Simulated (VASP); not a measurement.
# Zr2SeS6 (a cell with a defect) in VASP: further runs

One crystal, Zr2SeS6 (a cell with a defect), is run at these levels: PBE, PBE+U; tasks: single point.

Everything below comes from runs of VASP 6.6.1. Logs are shortened: lines on timing, memory, paths and dates and some standing lists are left out, and cuts for length are marked.

**1. The structure**

The cell holds a defect, 9 atoms: a = 5.287 Å, b = 3.680 Å, c = 9.281 Å, α = 91.49°, β = 97.39°, γ = 91.52°.

The cell was built by a generator and needn't be a form met in nature.

**2. Single point, PBE**

INCAR reads:

```
ALGO = Normal ; EDIFF = 1E-7
ENCUT = 520 ; GGA = PE
ISIF = 2 ; ISMEAR = -1
LASPH = T ; LCHARG = F
LREAL = F ; LWAVE = F
NBANDS = 43 ; NELECT = 68.0
NELM = 80 ; PREC = Accurate
SIGMA = 0.1
```

KPOINTS reads:

```
Automatic mesh
0
Gamma
  4 5 2
  0 0 0.5
```

POSCAR reads:

```
Zr2SeS6
1.0
    5.2864050000     -0.0701970000      0.0030720000
   -0.0489170000      3.6794710000     -0.0548920000
   -1.1999710000     -0.1204120000      9.2018390000
S Zr Se
6 2 1
Direct
    0.8893030000      0.7551480000      0.1662840000
    0.1120270000      0.2492340000      0.8320960000
    0.4588120000      0.7386830000      0.1772380000
    0.5490340000      0.2404460000      0.8265060000
    0.7725490000      0.7641660000      0.5540660000
    0.2304990000      0.2401680000      0.4437310000
    0.7111020000      0.2428930000      0.3473550000
    0.2885260000      0.7481730000      0.6628900000
    0.0899690000      0.2369250000      0.0876680000
```

Potentials or basis: VASP PAW PBE potentials, release 64 (S, Zr_sv, Se).

On the command line:

```
> cat potpaw_PBE.64/S/POTCAR potpaw_PBE.64/Zr_sv/POTCAR potpaw_PBE.64/Se/POTCAR > POTCAR
> mpirun -np 1 vasp_std > vasp.out
```

OUTCAR:

```text
EDIFF = 1E-7
   ENCUT = 520
   GGA = PE
   ISIF = 2
   ISMEAR = -1
   LASPH = T
   LREAL = F
   NELECT = 68.0
   NELM = 80
   PREC = Accurate

 ion  position               nearest neighbor table
   1  0.889  0.755  0.166-   9 2.23   3 2.29   9 2.35   7 2.70   7 2.78
   2  0.112  0.249  0.832-   4 2.32   9 2.39   8 2.66   8 2.67
   3  0.459  0.739  0.177-   1 2.29   7 2.62   9 2.69   7 2.71   9 2.78
   4  0.549  0.240  0.827-   2 2.32   8 2.58   8 2.73
   5  0.773  0.764  0.554-   7 2.63   7 2.66   8 2.79   8 2.87
   6  0.230  0.240  0.444-   8 2.71   8 2.75   7 2.78   7 2.80
   7  0.711  0.243  0.347-   3 2.62   5 2.63   5 2.66   1 2.70   3 2.71   6 2.78   1 2.78   6 2.80
                             9 3.33
   8  0.289  0.748  0.663-   4 2.58   2 2.66   2 2.67   6 2.71   4 2.73   6 2.75   5 2.79   5 2.87

   9  0.090  0.237  0.088-   1 2.23   1 2.35   2 2.39   3 2.69   3 2.78   7 3.33

  LATTYP: Found a triclinic cell.
 ALAT       =     6.5214285842
 B/A-ratio  =     2.2906831610
 C/A-ratio  =     0.5643250549
 COS(alpha) =     0.0026309662
 COS(beta)  =     0.5858686911
 COS(gamma) =     0.6400445685

  Lattice vectors:

 A1 = (  -5.3353220000,   3.7496680000,  -0.0579640000)
 A2 = ( -11.7727810000,   0.0199820000,   9.1956950000)
 A3 = (  -0.0489170000,   3.6794710000,  -0.0548920000)

Analysis of symmetry for initial positions (statically):
=====================================================================
 Subroutine PRICEL returns:
 Original cell was already a primitive cell.

 Routine SETGRP: Setting up the symmetry group for a
 triclinic supercell.

 Subroutine GETGRP returns: Found  1 space group operations
 (whereof  1 operations were pure point group operations)
 out of a pool of  2 trial point group operations.

The static configuration has the point symmetry C_1 .

Analysis of symmetry for dynamics (positions and initial velocities):
=====================================================================
 Subroutine PRICEL returns:
 Original cell was already a primitive cell.

 Routine SETGRP: Setting up the symmetry group for a
 triclinic supercell.

 Subroutine GETGRP returns: Found  1 space group operations
 (whereof  1 operations were pure point group operations)
 out of a pool of  2 trial point group operations.

The dynamic configuration has the point symmetry C_1 .

 Subroutine INISYM returns: Found  1 space group operations
 (whereof  1 operations are pure point group operations),
 and found     1 'primitive' translations

----------------------------------------------------------------------------------------

                                     Primitive cell

  volume of cell :     178.9290

  direct lattice vectors                    reciprocal lattice vectors
     5.286405000 -0.070197000  0.003072000     0.189188405  0.002883799  0.024708957
    -0.048917000  3.679471000 -0.054892000     0.003607976  0.271886261  0.004028307
    -1.199971000 -0.120412000  9.201839000    -0.000041637  0.001620928  0.108689710

  length of vectors
     5.286871937  3.680205544  9.280531797     0.190816931  0.271940037  0.108701804

  position of ions in fractional coordinates (direct lattice)
     0.889303000  0.755148000  0.166284000
     0.112027000  0.249234000  0.832096000
     0.458812000  0.738683000  0.177238000
     0.549034000  0.240446000  0.826506000
     0.772549000  0.764166000  0.554066000
     0.230499000  0.240168000  0.443731000
     0.711102000  0.242893000  0.347355000
     0.288526000  0.748173000  0.662890000
     0.089969000  0.236925000  0.087668000

  ion indices of the primitive-cell ions
   primitive index   ion index
                 1           1
                 2           2
                 3           3
                 4           4
                 5           5
                 6           6
                 7           7
                 8           8
                 9           9

----------------------------------------------------------------------------------------

 KPOINTS: Automatic mesh

Automatic generation of k-mesh.
 Grid dimensions read from file:
 generate k-points for:    4    5    2

 Generating k-lattice:

  Cartesian coordinates                     Fractional coordinates (reciprocal lattice)
     0.047297101  0.000720950  0.006177239     0.250000000 -0.000000000  0.000000000
     0.000721595  0.054377252  0.000805661    -0.000000000  0.200000000  0.000000000
    -0.000020819  0.000810464  0.054344855    -0.000000000  0.000000000  0.500000000

  Length of vectors
     0.047704233  0.054388007  0.054350902

  Shift w.r.t. Gamma in fractional coordinates (k-lattice)
     0.000000000  0.000000000  0.500000000

 Subroutine IBZKPT returns following result:
 ===========================================

 Found     20 irreducible k-points:

 Following reciprocal coordinates:
            Coordinates               Weight
  0.000000  0.000000  0.250000      2.000000
  0.250000  0.000000  0.250000      2.000000
  0.500000  0.000000  0.250000      2.000000
 -0.250000 -0.000000  0.250000      2.000000
  0.000000  0.200000  0.250000      2.000000
  0.250000  0.200000  0.250000      2.000000
[... 12 lines left out ...]
  0.500000 -0.200000  0.250000      2.000000
 -0.250000 -0.200000  0.250000      2.000000
   k-points           NKPTS =     20   k-points in BZ     NKDIM =     20   number of bands    NBANDS=     43
   number of dos      NEDOS =    301   number of ions     NIONS =      9
   total plane-waves  NPLWV =  78400
   dimension x,y,z NGX =    40 NGY =   28 NGZ =   70
   dimension x,y,z NGXF=    80 NGYF=   56 NGZF=  140
   ions per type =               6   2   1
   NGX,Y,Z   is equivalent  to a cutoff of  12.58, 12.65, 12.54 a.u.
   NGXF,Y,Z  is equivalent  to a cutoff of  25.16, 25.30, 25.08 a.u.
 SYSTEM =  unknown system
   PREC   = accura    normal or accurate (medium, high low for compatibility)
   ISTART =      0    job   : 0-new  1-cont  2-samecut
   ICHARG =      2    charge: 1-file 2-atom 10-const
   ISPIN  =      1    spin polarized calculation?
   LNONCOLLINEAR =      F non collinear calculations
   LSORBIT =      F    spin-orbit coupling
   LASPH  =      T    aspherical Exc in radial PAW
   ENCUT  =  520.0 eV  38.22 Ry    6.18 a.u.   9.83  6.84 17.26*2*pi/ulx,y,z
   NELM   =     80;   NELMIN=  2; NELMDL= -5     # of ELM steps
   EDIFF  = 0.1E-06   stopping-criterion for ELM
   LREAL  =      F    real-space projection
   EDIFFG = 0.1E-05   stopping-criterion for IOM
   NSW    =      0    number of steps for IOM
   IBRION =     -1    ionic relax: 0-MD 1-quasi-New 2-CG
   NFREE  =      0    steps in history (QN), initial steepest desc. (CG)
   ISIF   =      2    stress and relaxation
   ISYM   =      2    0-nonsym 1-usesym 2-fastsym
   POTIM  = 0.5000    time-step for ionic-motion
   TEBEG  =    0.0;   TEEND  =   0.0 temperature during run
   PSTRESS=    0.0 pullay stress
   NELECT =      68.0000    total number of electrons
   NUPDOWN=      -1.0000    fix difference up-down
   EMIN   =  10.00;   EMAX   =-10.00  energy-range for DOS
   EFERMI =   0.00;   METHOD = LEGACY
   ISMEAR =    -1;   SIGMA  =   0.10  broadening in eV -4-tet -1-fermi 0-gaus
   EFERMI_NEDOS =   21; number of points for ismear=-14 and -15
   IALGO  =     38    algorithm
   IMIX   =      4    mixing-type and parameters
     AMIX     =   0.40;   BMIX     =  1.00
     AMIX_MAG =   1.60;   BMIX_MAG =  1.00
  volume/ion in A,a.u.               =      19.88       134.16
  Fermi-wavevector in a.u.,A,eV,Ry     =   1.185817  2.240869 19.131986  1.406161
  Thomas-Fermi vector in A             =   2.322002
   LORBIT       =      0    0 simple, 1 ext, 2 COOP (PROOUT), +10 PAW based schemes
   GGA     = PE    functional components
   LHFCALC =     F    Hartree Fock is set to
   AEXX    =    0.0000 exact exchange contribution
   IVDW    =     0    specifies the selected vdW correction
   LEPSILON=     F    determine dielectric tensor
   LRPA    =     F    only Hartree local field effects (RPA)
 non-spin polarized calculation
  energy-cutoff  :      520.00
  volume of cell :      178.93
 maximum number of plane-waves:      4827
   NGX = 19   NGY = 13   NGZ = 35

 number of electron      67.9999999 magnetization

 Free energy of the ion-electron system (eV)
  ---------------------------------------------------
  ext. energy  EPLUGINS =         0.00000000
  ---------------------------------------------------
  free energy    TOTEN  =       -36.44439620 eV

  energy without entropy =      -36.29082985  energy(sigma->0) =      -36.36761303

 E-fermi :   7.5064     XC(G=0): -10.3852

 val. band max:        7.4378811038   @ k =   0.5000   0.2000   0.2500
 cond. band min:       7.5379125413   @ k =   0.5000   0.0000   0.2500
 fundamental gap:      0.1000314375
 Fermi energy:         7.5064261696

 k-point     1 :       0.0000    0.0000    0.2500
  band No.  band energies     occupation
      1     -42.8019      2.00000
      2     -42.5002      2.00000
      3     -20.9076      2.00000
      4     -20.8553      2.00000
      5     -20.7315      2.00000
      6     -20.5875      2.00000
[... 35 lines left out ...]
     42       9.4779      0.00000
     43       9.6984      0.00000

 k-point     2 :       0.2500    0.0000    0.2500
  band No.  band energies     occupation
      1     -42.8019      2.00000
      2     -42.5002      2.00000
      3     -20.9089      2.00000
      4     -20.8572      2.00000
      5     -20.7314      2.00000
      6     -20.5889      2.00000
[... 35 lines left out ...]
     42       9.4621      0.00000
     43      10.0502      0.00000

 k-point     3 :       0.5000    0.0000    0.2500
  band No.  band energies     occupation
      1     -42.8019      2.00000
      2     -42.5002      2.00000
      3     -20.9103      2.00000
      4     -20.8589      2.00000
      5     -20.7313      2.00000
      6     -20.5910      2.00000
[... 735 lines left out ...]
      6     -20.5830      2.00000
[... 35 lines left out ...]
     42       9.7176      0.00000
     43      10.1999      0.00000

 k-point    20 :      -0.2500   -0.2000    0.2500
  band No.  band energies     occupation
      1     -42.7987      2.00000
      2     -42.4969      2.00000
      3     -20.8991      2.00000
      4     -20.8478      2.00000
      5     -20.7957      2.00000
      6     -20.5807      2.00000
[... 35 lines left out ...]
     42       9.7194      0.00000
     43       9.9491      0.00000

------------------------ aborting loop because EDIFF is reached ----------------------------------------

  FORCE on cell =-STRESS in cart. coord.  units (eV):
  Direction    XX          YY          ZZ          XY          YZ          ZX
  --------------------------------------------------------------------------------------
  -------------------------------------------------------------------------------------
  Total       29.2149556     28.1438098     26.2072252      1.2019033      1.1568851     -1.6714640
  in kB      261.5984117    252.0070902    234.6664009     10.7621591     10.3590538    -14.9667292
  external PRESSURE =     249.4239676 kB  Pullay stress =       0.0000000 kB

 VOLUME and BASIS-vectors are now :
 -----------------------------------------------------------------------------
  energy-cutoff  :      520.00
  volume of cell :      178.93
      direct lattice vectors                 reciprocal lattice vectors
     5.286405000 -0.070197000  0.003072000     0.189188405  0.002883799  0.024708957
    -0.048917000  3.679471000 -0.054892000     0.003607976  0.271886261  0.004028307
    -1.199971000 -0.120412000  9.201839000    -0.000041637  0.001620928  0.108689710

 POSITION                                       TOTAL-FORCE (eV/Angst)
 -----------------------------------------------------------------------------------
      4.46474      2.69610      1.49140        -1.747544      0.042878      1.403200
     -0.41846      0.80899      7.64348        -0.396017      0.140399     -2.074165
      2.17665      2.66441      1.59178         0.796502     -0.327475      0.518047
      1.89887      0.74665      7.59386         0.758017      0.331721     -0.244847
      3.38176      2.69078      5.05885        -0.257629     -0.255620      0.136509
      0.67430      0.81408      4.07067         0.392342      0.052748      0.879317
      3.33048      0.80197      3.18516         0.194152      0.252483     -0.115241
      0.69322      2.65281      6.05962         0.024148     -0.156630     -0.567657
      0.35882      0.85489      0.79398         0.236030     -0.080505      0.064838
 -----------------------------------------------------------------------------------
    total drift:                                0.000204     -0.000131      0.000133

  FREE ENERGIE OF THE ION-ELECTRON SYSTEM (eV)
  ---------------------------------------------------
  free  energy   TOTEN  =       -36.4443962020 eV

  energy  without entropy=      -36.2908298547  energy(sigma->0) =      -36.36761303
```

It took 3.7 min on 1 thread of Intel Xeon Platinum 8259CL at 2.50GHz (Skylake/Cascade Lake), shared host; peak memory 0.33 GiB.

Results:

```yaml
Free_energy: -36.4444 eV
Largest_force: 2.242 eV/Å
Band_gap_on_the_k_mesh: none (metal or under the smearing width)
```

Forces on the atoms (eV/Å):
```
S   -1.748  0.043  1.403
S   -0.396  0.140 -2.074
S    0.797 -0.327  0.518
S    0.758  0.332 -0.245
S   -0.258 -0.256  0.137
S    0.392  0.053  0.879
Zr   0.194  0.252 -0.115
Zr   0.024 -0.157 -0.568
Se   0.236 -0.081  0.065
```

Caveat: the cell carries a net charge on a neutralising background, which shifts energy and pressure; the cell is charged against a uniform background, so pressure and absolute levels hang on convention.

**3. Single point, PBE**

INCAR reads:

```
SYSTEM = Zr2SeS6
  PREC = Accurate
  ENCUT = 520
  EDIFF = 1E-7
  ISMEAR = 1
  SIGMA = 0.005
  LREAL = .False.
  LASPH = .True.
  NELM = 100
  ALGO = Fast
  ISIF = 2
  LWAVE = .False.
  LCHARG = .False.
  GGA = PE
  NBANDS = 43
  NELECT = 68.0
```

KPOINTS is that of step 2.

POSCAR is that of step 2.

Potentials or basis: VASP PAW PBE potentials, release 64 (S, Zr_sv, Se).

On the command line:

```
> cat potpaw_PBE.64/S/POTCAR potpaw_PBE.64/Zr_sv/POTCAR potpaw_PBE.64/Se/POTCAR > POTCAR
> mpirun -np 1 vasp_std > vasp.out
```

Wall time 7 min (1 thread of Intel Xeon Platinum 8259CL at 2.50GHz (Skylake/Cascade Lake), shared host); peak memory 0.34 GiB.

It converged, with:

| Property | Result |
| --- | --- |
| Free energy | -36.3609 eV |
| Largest force | 2.233 eV/Å |
| Band gap on the k mesh | none (metal or under the smearing width) |

Forces in eV/Å, atoms in the order of the input:
```
S   -1.743  0.056  1.394
S   -0.340  0.122 -2.095
S    0.783 -0.373  0.476
S    0.690  0.340 -0.194
S   -0.260 -0.258  0.165
S    0.375  0.053  0.872
Zr   0.209  0.248 -0.117
Zr   0.040 -0.156 -0.630
Se   0.246 -0.031  0.129
```

Levels at points of the mesh, in eV from the Fermi level:
```csv
k point,band 32,band 33,band 34,band 35,band 36,band 37
"(0.00, 0.00, 0.25)",-1.44,-0.87,-0.60,-0.22,0.94,1.13
```

Caveat: the cell carries a net charge on a neutralising background, which shifts energy and pressure; the cell is charged against a uniform background, so pressure and absolute levels hang on convention.

**4. Single point, PBE+U**

INCAR reads:

```
ALGO = Normal
EDIFF = 1E-7
ENCUT = 520
GGA = PE
ISIF = 2
ISMEAR = -1
LASPH = True
LCHARG = False
LDAU = True
LDAUJ = 0 0 0
LDAUL = -1 2 -1
LDAUPRINT = 1
LDAUTYPE = 2
LDAUU = 0 2 0
LMAXMIX = 4
LREAL = False
LWAVE = False
NBANDS = 43
NELECT = 68.0
NELM = 150
PREC = Accurate
SIGMA = 0.1
```

KPOINTS is that of step 3.

POSCAR is that of step 3.

On the command line:

```
> cat potpaw_PBE.64/S/POTCAR potpaw_PBE.64/Zr_sv/POTCAR potpaw_PBE.64/Se/POTCAR > POTCAR
> mpirun -np 1 vasp_std > vasp.out
```

Run time: 3.7 min. Hardware: 1 thread of Intel Xeon Platinum 8259CL at 2.50GHz (Skylake/Cascade Lake), shared host; peak memory 0.34 GiB.

The run converged. Its results:

```yaml
Free_energy: -33.7116 eV
Largest_force: 2.148 eV/Å
Band_gap_on_the_k_mesh: none (metal or under the smearing width)
```

Forces in eV/Å, atoms in the order of the input:
```
S   -1.651  0.046  1.374
S   -0.562  0.157 -2.058
S    0.683 -0.352  0.485
S    0.940  0.355 -0.168
S   -0.275 -0.263  0.200
S    0.403  0.051  0.826
Zr   0.181  0.288 -0.172
Zr   0.032 -0.187 -0.567
Se   0.248 -0.094  0.081
```

Levels at points of the mesh, in eV from the Fermi level:
```csv
k point,band 31,band 32,band 33,band 34,band 35,band 36,band 37,band 38
"(0.00, 0.00, 0.25)",-2.11,-1.42,-0.86,-0.60,-0.17,0.98,1.18,1.39
```

Eigenvalues of the final occupation matrices:
| site | spin | trace | eigenvalues |
| --- | --- | --- | --- |
| site 7 d | 1 | 0.80 | 0.14 0.14 0.16 0.17 0.19 |
| site 7 d | 2 | 0.80 | 0.14 0.14 0.16 0.17 0.19 |
| site 8 d | 1 | 0.78 | 0.12 0.13 0.17 0.17 0.18 |
| site 8 d | 2 | 0.78 | 0.12 0.13 0.17 0.17 0.18 |

Caveat: the cell carries a net charge on a neutralising background, which shifts energy and pressure; the cell is charged against a uniform background, so pressure and absolute levels hang on convention; U without spin polarisation on a metal has little footing.
